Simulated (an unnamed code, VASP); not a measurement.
## InSe (In2Se2 bilayer, AA') in two plane-wave programs

One calculation is typed for both programs; each brings its own data sets. How far apart do they land? Of the first pair: The structure shown is the start of the unnamed-code relaxation below; VASP solves that cell, so the two are compared at the walk's first step.

Method: plane waves, with VASP 6.6.1 beside it; PBE with D3(BJ), in the unnamed code.

## (1) The starting structure

The cell holds 8 atoms: 4 Se and 4 In. Its edges and angles: a = 4.134 Å, b = 4.134 Å, c = 57.786 Å, α = 90.0°, β = 90.0°, γ = 120.0°. Vacuum lies along c.

## (2) the unnamed code: relaxation, PBE with D3(BJ)

The unnamed code runs on its default PAW (the set named soft_2) files.

The two programs are compared at the cell with which this relaxation starts, whose forces are those of its first step.

The input, input.yaml:

```yaml
crystal:
  lattice:
    - [4.134, 0.0, 0.0]
    - [-2.067, 3.5801490192, 0.0]
    - [0.0, 0.0, 57.7858189278]
  atoms:
    - { symbol: Se, position: [0.3333333333, 0.6666666667, 0.3841773018] }
    - { symbol: In, position: [0.0, 0.0, 0.4041035528] }
    - { symbol: In, position: [0.0, 0.0, 0.453250559] }
    - { symbol: Se, position: [0.3333333333, 0.6666666667, 0.47317681] }
    - { symbol: Se, position: [0.0, 0.0, 0.52682319] }
    - { symbol: In, position: [0.3333333333, 0.6666666667, 0.546749441] }
    - { symbol: In, position: [0.3333333333, 0.6666666667, 0.5958964472] }
    - { symbol: Se, position: [0.0, 0.0, 0.6158226982] }
  periodic: [true, true, false]
kpoints:
  mp_grid: { grid: [12, 12, 1] }
hamiltonian:
  xc: pbe
  dispersion: d3bj
scf:
  occupations: { method: fermi_dirac, width: 0.05 }
  convergence: { dr2_threshold: 1.0e-09 }
relax:
  f_tol: 0.004
  max_steps: 90
  cell: {}
output:
  write_potential: true
  write_density: true
  volumetric_format: npy
```

The run is started by

```bash
$ dft run input.yaml --threads 4 --pin off --max-ram 8192MiB --backend cpu --events-out ev --progress --plain --runs-dir out
```

Numbers of over 12 decimals in the logs are rounded to 6 here.

The program printed:

```text
Warning: relax.cell: scf.convergence.dr2_threshold = 1e-9 eV is looser than the 1.46279956143e-10 eV advised for a relaxation that steers and ends on the stress (1e-10 eV for each atom of the cell: 8, times the square of relax.cell.stress_2d_tol = 0.05 N/m over 23.4 Å (the atoms' height at the walk's start and 5 Å past either face), 2.138e-2 GPa, over a crystal's default 0.05). What an SCF threshold leaves in a stress goes as its square root, and in the free energy as the threshold itself, and one threshold admits the most on a small cell: [figures from the program's tests cut] Set scf.convergence.dr2_threshold to 1.46279956143e-10 eV or tighter. [rest of the remark cut]
Engine: dft, x86_64-unknown-linux-gnu
Pseudopotentials: kind: paw
Pseudopotential: Se, paw, valence charge 16, recommended cutoff 420 eV (normal), Se.paw
Pseudopotential: In, paw, valence charge 13, recommended cutoff 420 eV (normal), In.paw
Functional definition: PBE
  parameter kappa = 0.804
  parameter beta = 0.066725
  exchange = pbe_x(kappa = kappa, mu = beta*pi^2/3)
  correlation = pbe_c(beta = beta)
Crystal: 8 atoms, lattice volume = 855.250 Å³
Basis set: ecut = 420 eV, 16537 PW (Γ), exchange–correlation on 60×60×800 points (8 copies of the dense FFT grid, shifted against one another)
Bands: 70, of which v1, the nominal top of the filled ones, is band 58 counted from 1 (57 counted from 0)
Symmetry: 12 space group operations
Space group: P-3m1 (ITA 164), of the structure as read, at distance tolerance 9.5e-5 Å
k-points: 19 of 144
Non-local potential: Se, projectors of the file, l = 0: 2, l = 1: 2, l = 2: 3, l = 3: 1
Non-local potential: In, projectors of the file, l = 0: 2, l = 1: 2, l = 2: 2, l = 3: 2
PAW form: soft (Blöchl's): semilocal exchange-correlation on the pseudo side does not see the compensation charge
PAW one-centre angular grid: Se, 590 points (default); XC on 64 Gauss nodes
PAW one-centre angular grid: In, 590 points (default); XC on 64 Gauss nodes
Initial density: superposition of atomic densities (neutral atoms: chi_scale 0, normalization atom), corrected by the library's trained network
Initial wavefunctions: pseudopotential atomic-orbital guess
Functional: x = pbe(κ = 0.804, μ = 0.219515), c = pbe(β = 0.066725)
SCF iter   1: F=—  HF=-44273.732646 eV  |F-HF|=—  |Δ(HF+E_count)|=         —  Δρ=1.09e-3  dr2=3.86e-2  ethr=1.77e-3  ⟨swp⟩=10.8  Hψ=6725  notcnv=0  defer=29
preconditioner: auto → Resta (q_TF=auto, 1.956 Å⁻¹)  ε∞=1.6  [insulator: Δε(μ)=0.525 eV  Ē_g=13.854 eV  σ=0.050 eV  W_gap=0.98  n_scr=124 (ndim 8)  ℏωp=11.1 eV  f_vac=0.709  D(μ)=0.01/eV (n_scr^D=0)  ε∞_Penn≈1.6  vacuum switching on, ρ_ref=1.4e-2 e/Å³]
SCF iter   2: F=—  HF=-44273.738014 eV  |F-HF|=—  |Δ(HF+E_count)|=   5.37e-3  Δρ=8.40e-4  dr2=8.27e-2  ethr=3.33e-5  ⟨swp⟩=3.2  Hψ=2663  notcnv=0  defer=122
SCF iter   3: F=—  HF=-44273.730537 eV  |F-HF|=—  |Δ(HF+E_count)|=   7.48e-3  Δρ=4.15e-4  dr2=1.35e-2  ethr=3.33e-5  ⟨swp⟩=2.1  Hψ=1496  notcnv=0  defer=122
SCF iter   4: F=—  HF=-44273.729478 eV  |F-HF|=—  |Δ(HF+E_count)|=   1.06e-3  Δρ=1.83e-4  dr2=3.41e-4  ethr=1.16e-5  ⟨swp⟩=2.8  Hψ=1439  notcnv=0  defer=122
SCF iter   5: F=—  HF=-44273.729809 eV  |F-HF|=—  |Δ(HF+E_count)|=   3.31e-4  Δρ=7.23e-5  dr2=6.12e-5  ethr=2.94e-7  ⟨swp⟩=3.4  Hψ=2680  notcnv=0  defer=122
SCF iter   6: F=—  HF=-44273.729858 eV  |F-HF|=—  |Δ(HF+E_count)|=   4.83e-5  Δρ=2.63e-5  dr2=8.14e-6  ethr=5.28e-8  ⟨swp⟩=2.5  Hψ=2155  notcnv=0  defer=122
SCF iter   7: F=—  HF=-44273.729818 eV  |F-HF|=—  |Δ(HF+E_count)|=   3.98e-5  Δρ=1.00e-5  dr2=1.24e-6  ethr=7.01e-9  ⟨swp⟩=2.7  Hψ=2190  notcnv=0  defer=122
SCF iter   8: F=—  HF=-44273.729818 eV  |F-HF|=—  |Δ(HF+E_count)|=   2.11e-7  Δρ=2.01e-6  dr2=6.24e-8  ethr=1.07e-9  ⟨swp⟩=3.0  Hψ=2377  notcnv=0  defer=122
SCF iter   9: F=—  HF=-44273.729818 eV  |F-HF|=—  |Δ(HF+E_count)|=   1.16e-9  Δρ=6.46e-7  dr2=7.37e-9  ethr=5.38e-11  ⟨swp⟩=3.0  Hψ=2477  notcnv=0  defer=122
SCF iter  10: F=-44273.729818 eV  HF=-44273.729818 eV  |F-HF|=7.86e-10  |Δ(HF+E_count)|=   4.66e-9  Δρ=2.12e-7  dr2=4.35e-10  ethr=1.00e-12  ⟨swp⟩=8.8  Hψ=10061  notcnv=0
SCF 1 converged in 10 iterations: F = -44273.729818 eV  dr2 = 4.35e-10
  greatest PAW one-centre occupation: 1.000 electrons in one spin orbital (limit 2), on the Se atom at site 4 (counted from 0), in its partial waves of l = 2
[...]
SCF 7 converged in 6 iterations: F = -44273.882408 eV  dr2 = 3.76e-10
relax step   7: F+E_penalty+E_count = -44273.88240777 eV  Δ(F+E_penalty+E_count) = +2.186e-3 eV  max|allowed force component| = 3.088e-3 eV/Å  Δτ_max = 0.0000 Å  P = -0.000 N/m  Ω = 812.469 Å³  fix = [c, alpha, beta]  reactions: c -0.000 N/m  stress off target by 2.36e-4 N/m on what of the cell is left free  SCF on the basis re-selected at this cell (its energy is not comparable with the rows above)  (6 SCF iters)
basis re-selected at this cell: Δ(F+E_penalty+E_count) = +2.186e-3 eV, ΔP = -0.004 N/m vs the last step (what re-selecting the basis moved, of the pressure what is left beyond the Pulay correction that the steps carried, after the strain that the cell walked since its last selection, with what the two solves' SCF thresholds leave and, on support functions, any second-order correction that the steps lacked; it is no measure of the basis error at this ecutwfc). The dense FFT grid was sized anew with the basis: this SCF ran on 27×27×400 points, the steps before it on 30×30×400, so part of this shift can come from that change (see relax.cell in the input reference). [rest of the remark cut]
WARN: The output density's exchange-correlation potential varies sharply where the density is thin. Do not read a vacuum level from v_tot or v_xc, or from such a field of the output density. On a cell that repeats whose density bears no net charge and no dipole along the vacuum's axis use v_es (v_loc + v_h of the components); under efield.dipole_correction with no amplitude use v_es + v_field, which holds any externa [...]
SCF converged after 6 iterations
Free energy (F): -44273.882408 eV
Harris-Foulkes:  -44273.882408 eV  (|F-HF|=5.97e-10)
Internal energy: -44273.882407 eV  (E = F + TS)
E sigma→0 (E₀):  -44273.882407 eV
Entropy (-TS):   -0.000001 eV (-0.000 meV/atom)
Fermi energy:    -5.059495 eV
--- Per-component energies (eV) ---
  E_band       = -3272.107764
  E_kinetic    = 1444.159783
  E_local      = -790839.202907  (includes V_loc(G=0)·N_el)
  E_nonlocal   = -914.108315
  E_hartree    = 394081.900224
  E_xc         = -1276.800348
  E_vxc        = -788.095572  (∫ρ·V_xc dr)
  E_paw        = -24265.529793  (= ΣΔE_a)
  E_vpaw       = -338.657597  (= ΣTr[D̂ρ^β])
  E_aug_tail   = -0.002307  (compensation charges beyond the density's cutoff)
  E_ewald      = 377497.765923
  E_disp       = -2.064668  (pairwise vdW)
  E_smearing   = -0.000001  (= −TS)
  E_closure    = -0.000000  (closes the sum)
  Σ components = -44273.882408   (vs F -44273.882408, Δ=0.00e0)
--- Forces (eV/Å), atoms counted from 1 ---
  atom   1  Se     0.00000000     0.00000000    -0.00132403
  atom   2  In     0.00000000    -0.00000000    -0.00014010
  atom   3  In     0.00000000    -0.00000000     0.00040116
  atom   4  Se     0.00000000     0.00000000     0.00308842
  atom   5  Se    -0.00000000    -0.00000000    -0.00308842
  atom   6  In     0.00000000     0.00000000    -0.00040116
  atom   7  In     0.00000000     0.00000000     0.00014010
  atom   8  Se     0.00000000    -0.00000000     0.00132403
  max |Σ_I F_I| component: 2.31e-18 eV/Å
--- 2D stress c σ (N/m, compression-positive) ---
       -0.000236      -0.000000       0.000000
       -0.000000      -0.000236      -0.000000
        0.000000      -0.000000      -0.000000
  P = ½ c Tr σ = -0.0002 N/m
--- Band table (eV; the first three rows and the last of 19) ---
  k-point 0: bands = [... 54 lower, -6.4040, -6.3488, -6.3488, -5.7234, -4.5840, -3.8933, -3.1382, -3.1102, ... 8 higher]
  k-point 1: bands = [... 54 lower, -6.4834, -6.4186, -6.2165, -5.6668, -4.1668, -3.6459, -2.7661, -2.7566, ... 8 higher]
  k-point 2: bands = [... 54 lower, -6.6860, -6.6024, -6.1416, -5.7115, -3.5540, -3.3015, -2.5617, -2.3994, ... 8 higher]
  k-point 18: bands = [... 54 lower, -7.3794, -7.3794, -6.9312, -6.9312, -3.5917, -3.2966, -2.9016, -2.9016, ... 8 higher]
  the weakly bound empty levels are not read free of the cell's end (no_gap_told)
--- Relaxed structure (6 steps of the walk, 5 accepted, 1 SCFs on fresh bases) ---
  F+E_penalty+E_count = -44273.88240777 eV   max|allowed force component| = 3.088e-3 eV/Å   (the final SCF, on the basis selected at the relaxed cell)
  cell:  # Å, volume = 812.4686 Å³
    - [4.029279, 0.0, 0]
    - [-2.014639, 3.489458, 0]
    - [0, 0, 57.7858189278]
  atoms:
    - { symbol: Se, position: [0.333333, 0.666667, 0.380767] }
    - { symbol: In, position: [9.251858539620035e-18, -5.08852219630634e-17, 0.403145] }
    - { symbol: In, position: [9.251858539620035e-18, -5.08852219630634e-17, 0.451499] }
    - { symbol: Se, position: [0.333333, 0.666667, 0.473807] }
    - { symbol: Se, position: [9.251858539620035e-18, -5.08852219630634e-17, 0.526193] }
    - { symbol: In, position: [0.333333, 0.666667, 0.548501] }
    - { symbol: In, position: [0.333333, 0.666667, 0.596855] }
    - { symbol: Se, position: [9.251858539620035e-18, -5.08852219630634e-17, 0.619233] }
```

The job ended after 97 s (4 threads of Intel Xeon Platinum 8488C (Sapphire Rapids), shared host; peak memory 2.2 GiB).

Reading the cycles: dr2 is the Hartree energy of the density residual (eV), the measure of convergence; HF is the Harris–Foulkes estimate of the energy, which meets the free energy F at convergence.

(Continued in part 2 of 2.)

[Lines on the potential files, build, host, timing and source positions are cut from VASP's logs without a mark.]

[Logs are printed without paths, hosts, clocks, repeated set-up lines and the standing remarks that a program may print on its own settings, such as how far it seeks lower states.]

[Hosts, paths, dates, database ids (printed as entryN), source tags and the programs' standing remarks are cut or masked in the printed files.]

[VASP runs that did not converge can be left out without a line of their own.]
